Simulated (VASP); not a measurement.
Computed with PBE GGA + U (Dudarev), VASP's PBE PAW potentials (set 64) (plane waves; VASP).

The input files of a VASP run:

KPOINTS:
```
K-points
0
gamma
  6 6 8
0 0 0
```

### INCAR
```
# general
SYSTEM     =  MnF2
PREC       =  Accurate
ENCUT      =  520
LREAL      =  .FALSE.
LASPH      =  .TRUE.

# electronic loop
EDIFF      =  1E-6
NELM       =  100
ALGO       =  Normal
LMAXMIX    =  4

# smearing
ISMEAR     =  0
SIGMA      =  0.05

# functional
GGA        =  PE

# spin
ISPIN      =  2

# DFT+U
LDAU       =  .TRUE.
LDAUTYPE   =  2
LDAUL      =  2 -1
LDAUU      =  3.9 0
LDAUJ      =  0 0
LDAUPRINT  =  1

# ions
ISIF       =  2

# output
LWAVE      =  .FALSE.
LCHARG     =  .FALSE.
LORBIT     =  11
```

POSCAR:
```
MnF2
1
    4.9640852110    -0.0000000000     0.0000000000
    0.0000000000     4.9640852110     0.0000000000
    0.0000000000     0.0000000000     3.3576004067
Mn F
2 4
Direct
  0.5000000000   0.5000000000   0.5000000000
  0.0000000000   0.0000000000   0.0000000000
  0.6947798397   0.6947798397   0.0000000000
  0.3052201603   0.3052201603   0.0000000000
  0.8052201603   0.1947798397   0.5000000000
  0.1947798397   0.8052201603   0.5000000000
```

POTCAR, in this order: Mn_pv F (PBE.64 set). Program: vasp_std. The INCAR's line for the spin-polarised start is left out here.

Output of the run:

**OUTCAR**
```
 ion  position               nearest neighbor table
   1  0.500  0.500  0.500-   5 2.14   6 2.14   3 2.17   4 2.17   3 2.17   4 2.17
   2  0.000  0.000  0.000-   3 2.14   4 2.14   5 2.17   6 2.17   5 2.17   6 2.17
   3  0.695  0.695  0.000-   2 2.14   1 2.17   1 2.17
   4  0.305  0.305  0.000-   2 2.14   1 2.17   1 2.17
   5  0.805  0.195  0.500-   1 2.14   2 2.17   2 2.17
   6  0.195  0.805  0.500-   1 2.14   2 2.17   2 2.17
  LATTYP: Found a simple tetragonal cell.
 ALAT       =     4.9640852110
 C/A-ratio  =     0.6763784794
 Subroutine PRICEL returns:
 Original cell was already a primitive cell.
 Subroutine GETGRP returns: Found 16 space group operations
The static configuration has the point symmetry D_2h.
 The point group associated with its full space group is D_4h.
The dynamic configuration has the point symmetry D_2h.
The overall configuration has the point symmetry D_2h.
 Subroutine INISYM returns: Found 16 space group operations
 Subroutine IBZKPT returns following result:
 Found     50 irreducible k-points:

 Following reciprocal coordinates:
            Coordinates               Weight
  0.000000  0.000000  0.000000      1.000000
  0.166667  0.000000  0.000000      4.000000
...
```

File OSZICAR:
```
       N       E                     dE             d eps       ncg     rms          rms(c)
DAV:   1     0.694469374745E+03    0.69447E+03   -0.30354E+04  7541   0.162E+03
DAV:   2     0.266160261066E+02   -0.66785E+03   -0.62311E+03  7966   0.483E+02
DAV:   3    -0.376439097305E+02   -0.64260E+02   -0.63575E+02  8198   0.162E+02
DAV:   4    -0.388195367295E+02   -0.11756E+01   -0.11741E+01  8135   0.238E+01
DAV:   5    -0.388338146129E+02   -0.14278E-01   -0.14277E-01  8069   0.276E+00    0.197E+01
DAV:   6    -0.368622225858E+02    0.19716E+01   -0.20172E+01  8238   0.333E+01    0.146E+01
DAV:   7    -0.376132517961E+02   -0.75103E+00   -0.16671E+00  7835   0.113E+01    0.963E+00
DAV:   8    -0.366665661012E+02    0.94669E+00   -0.51153E-01  8138   0.793E+00    0.558E+00
DAV:   9    -0.379092324353E+02   -0.12427E+01   -0.12704E-01  8148   0.489E+00    0.112E+00
DAV:  10    -0.379069681960E+02    0.22642E-02   -0.36542E-02  8062   0.142E+00    0.315E-01
DAV:  11    -0.379075138872E+02   -0.54569E-03   -0.20296E-03  8116   0.310E-01    0.148E-01
DAV:  12    -0.379078426799E+02   -0.32879E-03   -0.16366E-03  7960   0.322E-01    0.112E-01
DAV:  13    -0.379079063725E+02   -0.63693E-04   -0.99937E-05  8002   0.875E-02    0.498E-02
DAV:  14    -0.379079177046E+02   -0.11332E-04   -0.40147E-05  7813   0.439E-02    0.289E-02
DAV:  15    -0.379079224311E+02   -0.47265E-05   -0.15082E-05  7480   0.234E-02    0.516E-03
DAV:  16    -0.379079228837E+02   -0.45263E-06   -0.74011E-07  5202   0.104E-02
   1 F= -.37907923E+02 E0= -.37907923E+02  d E =-.782865E-13  mag=    10.0000
```

OUTCAR:
```
------------------------ aborting loop because EDIFF is reached ----------------------------------------
  FORCE on cell =-STRESS in cart. coord.  units (eV):
  Direction    XX          YY          ZZ          XY          YZ          ZX
  --------------------------------------------------------------------------------------
  Total        0.0339980      0.0339980     -0.0683243      0.0000000      0.0000000      0.0000000
  in kB        0.6583493      0.6583493     -1.3230559      0.0000000      0.0000000      0.0000000
  external PRESSURE =      -0.0021191 kB  Pullay stress =       0.0000000 kB
  volume of cell :       82.74
      direct lattice vectors                 reciprocal lattice vectors
     4.964085211  0.000000000  0.000000000     0.201446985  0.000000000  0.000000000
     0.000000000  4.964085211  0.000000000     0.000000000  0.201446985  0.000000000
     0.000000000  0.000000000  3.357600407     0.000000000  0.000000000  0.297831749
 POSITION                                       TOTAL-FORCE (eV/Angst)
 -----------------------------------------------------------------------------------
      2.48204      2.48204      1.67880        -0.000000      0.000000      0.000000
      0.00000      0.00000      0.00000        -0.000000      0.000000      0.000000
      3.44895      3.44895      0.00000        -0.001020     -0.001020      0.000000
      1.51514      1.51514      0.00000         0.001020      0.001020      0.000000
      3.99718      0.96690      1.67880         0.001020     -0.001020      0.000000
      0.96690      3.99718      1.67880        -0.001020      0.001020      0.000000
 -----------------------------------------------------------------------------------
    total drift:                                0.000000     -0.000000     -0.000000
  FREE ENERGIE OF THE ION-ELECTRON SYSTEM (eV)
  ---------------------------------------------------
  free  energy   TOTEN  =       -37.9079228837 eV

  energy  without entropy=      -37.9079228837  energy(sigma->0) =      -37.90792288

 total charge

# of ion       s       p       d       tot
------------------------------------------
    1        0.155   6.132   4.929  11.216
    2        0.155   6.132   4.929  11.216
    3        1.733   4.368   0.000   6.101
    4        1.733   4.368   0.000   6.101
    5        1.733   4.368   0.000   6.101
    6        1.733   4.368   0.000   6.101
--------------------------------------------------
tot          7.243  29.734   9.858  46.835

 magnetization (x)

# of ion       s       p       d       tot
------------------------------------------
    1        0.023   0.020   4.650   4.694
    2        0.023   0.020   4.650   4.694
    3        0.006   0.047   0.000   0.053
    4        0.006   0.047   0.000   0.053
    5        0.006   0.047   0.000   0.053
    6        0.006   0.047   0.000   0.053
--------------------------------------------------
tot          0.072   0.229   9.301   9.601
```
(Selected blocks of OUTCAR.)

The run has a spin-polarised start. It ends ferromagnetic. Other spin orders were not tried in this run.

The structure comes from a computed database's MnF2 entry (P4_2/mnm); how it stands against other phases isn't given here. It was relaxed first, which changed the volume by +5 %.
